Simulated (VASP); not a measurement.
Input:

```yaml
crystal:
  lattice:
    - [3.92967, 0.00000, 0.00000]
    - [-1.96484, 3.40319, 0.00000]
    - [0.00000, 0.00000, 5.11619]
  atoms:
    - { symbol: Ni, position: [0.99261, 0.00330, 0.00263] }
    - { symbol: Ni, position: [0.99043, 0.99683, 0.47851] }
    - { symbol: Sb, position: [0.35091, 0.68334, 0.26100] }
    - { symbol: Sb, position: [0.66604, 0.31653, 0.75787] }
```

Calculation: PBE GGA, VASP's PBE PAW potentials (set 64) (plane waves; VASP 6.6.1). Numerical set-up: 300 eV cut-off, 7×7×5 Γ-centred mesh shifted by (0.5, 0.5, 0.5), Gaussian smearing of 0.14 eV, potentials Ni Sb.

At this cut-off the stress carries a Pulay error, which pulls relaxed volumes low.

**Question.** Predict the energy per atom (σ→0), pressure, largest force.

**Answer.** 
```
Item                           Result
---------------------  --------------
energy per atom (σ→0)  -5.035 eV/atom
pressure                     5.07 GPa
largest force              1.481 eV/Å
```

Only differences to runs with the same potentials and settings are physical.

The structure comes from a computed database's NiSb entry; how it stands against other phases isn't given here. The cell was not relaxed at this level, atoms are displaced from their ideal sites. The run is not spin-polarised, so no magnetic state was tried.
